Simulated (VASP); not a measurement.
Input:

```xyz
4
Lattice="3.7498 0.0000 0.0000 0.0000 3.7498 0.0000 0.0000 0.0000 3.7498" Properties=species:S:1:pos:R:3 pbc="T T T"
Cu     0.0000     1.8749     1.8749
Cu     1.8749     0.0000     1.8749
Cu     1.8749     1.8749     0.0000
Au     0.0000     0.0000     0.0000
```

These are optB86b-vdW, VASP's PBE PAW potentials (set 64) (plane waves; VASP 6.6.1) values and carry that method's errors. Numerical set-up: 520 eV cut-off, Gaussian smearing of 0.050 eV, potentials Cu Au, no spin–orbit coupling (it would split some of the degenerate levels, most where Au d states take part).

Give the energies of bands 11 to 24 at the high-symmetry points, in eV from the Fermi level.

```tsv
band	Γ	X	M	R
11	-2.34	-3.39	-3.38	-2.98
12	-2.34	-2.67	-3.21	-2.98
13	-1.75	-2.56	-3.21	-1.73
14	-1.71	-2.56	-2.52	-1.73
15	-1.71	-2.39	-2.52	-1.73
16	-1.61	-2.39	-2.52	-1.71
17	-1.61	-2.37	-2.38	-1.71
18	-1.61	-2.30	-2.38	-1.68
19	-1.46	-2.07	-2.30	-1.68
20	-1.46	-2.00	-2.22	-1.68
21	-1.46	-1.60	-0.59	-1.08
22	1.24	-1.46	-0.59	-1.04
23	1.24	5.75	-0.49	-1.04
24	1.24	5.75	0.28	-1.04
```

It has no gap at this level: it comes out as a metal or semimetal.

The compound is Cu3Au in the L1_2 structure. The cell was relaxed at this level.
